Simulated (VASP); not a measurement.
**NbSi2 (relaxed from the CrSi2 structure, space group P6_222): computed properties**

These are PBEsol GGA, VASP's PBE PAW potentials (set 64) (plane waves; VASP 6.6.1) values and carry that method's errors.

* **space group**: P6_222 (180)
* **cell**: a = b = 4.767 Å, c = 6.568 Å, α = β = 90.00°, γ = 120.00°
* **volume per atom**: 14.36 Å^3/atom
* **band gap (over mesh and band path)**: none (metal, semimetal or under 0.01 eV)
* **density**: 5.75 g/cm³

NbSi₂ has the hexagonal space group P6₂22 (No. 180), Pearson symbol hP9. Cell: a = b = 4.7668 Å, c = 6.5676 Å, α = β = 90.00°, γ = 120.00°. Nb on 3c is surrounded by 10 Si at 2.602–2.810 Å and 4 Nb at 3.236 Å. Si on 6i is surrounded by 5 Nb at 2.602–2.810 Å and also has Si neighbours at similar distances, the nearest of them closer than any Nb; the rule below, which scales by covalent radii, doesn't count these. (Neighbours: up to the widest gap in distance over summed covalent radii, below 1.35, at either atom; cation-cation and far metal-metal contacts left out.)

The structure was generated: NbSi2 was put into the CrSi2 type (P6_222), a phase also known from measurement. It was relaxed first. Symmetry was kept, so distortions that lower it aren't found. The electron count is odd and the run is not spin-polarised, which forces a metal.
